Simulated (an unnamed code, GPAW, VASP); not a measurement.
## One structure in several programs: GaN (F-43m, 2 atoms in the cell)

Self-consistent single point.

```
GaN
1.0
    0.00000     2.26000     2.26000
    2.26000     0.00000     2.26000
    2.26000     2.26000     0.00000
Ga N
1 1
Direct
  0.00000   0.00000   0.00000
  0.25000   0.25000   0.25000
```

Shared settings, as the unnamed code writes them: kpoints.mp_grid.grid = 13 13 13; scf.occupations.method = fermi_dirac; scf.occupations.width = 0.01 eV. Potentials and cutoffs stand in the table.

```tsv
code	model	gap on the mesh (eV)	cutoff
VASP	PBEsol, VASP's PBE PAW potentials (set 64)	1.615	400 eV
unnamed code	PBEsol, default PAW files made with PBE	1.610	default
GPAW	PBEsol, GPAW PAW datasets PBEsol (made by gpaw-setup)	1.735	950 eV
```

Gaps are read on the mesh.

The spread over the programs that give each value: gap on the mesh within 0.125 eV.

In the gap, GPAW (by 0.120) lies more than 0.12 eV from the median of the plane-wave programs. Its Ga dataset keeps the 3d electrons in the frozen core (8 valence electrons in the cell), while VASP and the unnamed code treat them as valence (18), so this spread doesn't compare the programs alone.

The starting cell has typed, rounded lattice constants, without a prior relaxation at this level.

Left out of this page: ABINIT, CP2K, Elk and SIESTA (not drawn, or without a comparable value); FLEUR (with a known weakness of the program).

Keys are those of the unnamed code.
